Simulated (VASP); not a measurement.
These are PBE GGA, VASP's PBE PAW potentials (set 64) (plane waves; VASP) values and carry that method's errors.

The input files of a VASP run:

### POSCAR
```
Rb
1
   -2.8073410000     2.8831920000     2.7872310000
    2.8073410000    -2.8831920000     2.7872310000
    2.8073410000     2.8831920000    -2.7872310000
Rb
1
Direct
  0.0000000000   0.0000000000   0.0000000000
```

**KPOINTS**
```
Automatic mesh
0
Gamma
8 8 8
0 0 0
```

### INCAR
```
# general
SYSTEM  = Rb
PREC    = Accurate
ENCUT   = 200   # plane-wave cut-off (eV)
LREAL   = F
LASPH   = T   # aspherical one-centre terms

# electronic loop
EDIFF   = 1E-6
NELM    = 100
ALGO    = Normal   # blocked Davidson
LMAXMIX = 4

# smearing
ISMEAR  = 1   # Methfessel-Paxton
SIGMA   = 0.1

# functional
GGA     = PE

# ions
ISIF    = 2

# output
LWAVE   = F
LCHARG  = F
```

POTCAR, in this order: Rb_sv (PBE.64 set). Program: vasp_std.

The run wrote:

**OUTCAR**
```
 ion  position               nearest neighbor table
   1  0.000  0.000  0.000-
  LATTYP: Found a body centered orthorhombic cell.
 ALAT       =     5.5744620000
 B/A-ratio  =     1.0072150460
 C/A-ratio  =     1.0344287933
 Subroutine PRICEL returns:
 Original cell was already a primitive cell.
 Subroutine GETGRP returns: Found  8 space group operations
The static configuration has the point symmetry D_2h.
The dynamic configuration has the point symmetry D_2h.
 Subroutine INISYM returns: Found  8 space group operations
 Subroutine IBZKPT returns following result:
 Found     95 irreducible k-points:

 Following reciprocal coordinates:
            Coordinates               Weight
  0.000000  0.000000  0.000000      1.000000
  0.125000 -0.000000  0.000000      4.000000
  0.250000 -0.000000  0.000000      4.000000
  0.375000  0.000000 -0.000000      4.000000
  0.500000 -0.000000  0.000000      2.000000
  0.000000  0.125000  0.000000      4.000000
  0.125000  0.125000  0.000000      8.000000
  0.250000  0.125000  0.000000      8.000000
...
```

**OSZICAR**
```
       N       E                     dE             d eps       ncg     rms          rms(c)
DAV:   1     0.240242126340E+02    0.24024E+02   -0.21968E+03  1656   0.394E+02
DAV:   2    -0.717313901547E-01   -0.24096E+02   -0.23985E+02  1672   0.102E+02
DAV:   3    -0.916309166781E+00   -0.84458E+00   -0.84395E+00  2328   0.194E+01
DAV:   4    -0.926478731713E+00   -0.10170E-01   -0.10167E-01  2384   0.183E+00
DAV:   5    -0.926667555945E+00   -0.18882E-03   -0.18882E-03  2392   0.123E-01    0.804E-01
DAV:   6    -0.927853355910E+00   -0.11858E-02   -0.14330E-03  2264   0.243E-01    0.482E-01
DAV:   7    -0.929047490529E+00   -0.11941E-02   -0.34944E-03  2248   0.393E-01    0.478E-02
DAV:   8    -0.929159334866E+00   -0.11184E-03   -0.11126E-04  2104   0.872E-02    0.102E-02
DAV:   9    -0.929161493901E+00   -0.21590E-05   -0.38738E-06  2544   0.133E-02    0.670E-03
DAV:  10    -0.929161927530E+00   -0.43363E-06   -0.16233E-06  2024   0.765E-03
   1 F= -.92916193E+00 E0= -.92870306E+00  d E =-.137660E-02
```

### OUTCAR
```
------------------------ aborting loop because EDIFF is reached ----------------------------------------
  FORCE on cell =-STRESS in cart. coord.  units (eV):
  Direction    XX          YY          ZZ          XY          YZ          ZX
  --------------------------------------------------------------------------------------
  Total       -0.0235564      0.0120775     -0.0239680      0.0000000      0.0000000      0.0000000
  in kB       -0.4182327      0.2144304     -0.4255394      0.0000000      0.0000000      0.0000000
  external PRESSURE =      -0.2097806 kB  Pullay stress =       0.0000000 kB
  volume of cell :       90.24
      direct lattice vectors                 reciprocal lattice vectors
    -2.807341000  2.883192000  2.787231000     0.000000000  0.173418905  0.179389509
     2.807341000 -2.883192000  2.787231000     0.178104477  0.000000000  0.179389509
     2.807341000  2.883192000 -2.787231000     0.178104477  0.173418905  0.000000000
 POSITION                                       TOTAL-FORCE (eV/Angst)
 -----------------------------------------------------------------------------------
      0.00000      0.00000      0.00000         0.000000      0.000000     -0.000000
 -----------------------------------------------------------------------------------
    total drift:                                0.000000      0.000000      0.000000
  FREE ENERGIE OF THE ION-ELECTRON SYSTEM (eV)
  ---------------------------------------------------
  free  energy   TOTEN  =        -0.9291619275 eV

  energy  without entropy=       -0.9277853324  energy(sigma->0) =       -0.92870306
```
(Selected blocks of OUTCAR.)

At this cut-off the stress carries a Pulay error, which pulls relaxed volumes low.

The compound is Rb in a strained bcc structure. The cell was not relaxed at this level, and the strain makes the lattice body-centred orthorhombic (Immm). The run is one of a series of settings (ENCUT = 200 against the base run), some of them coarse on purpose.
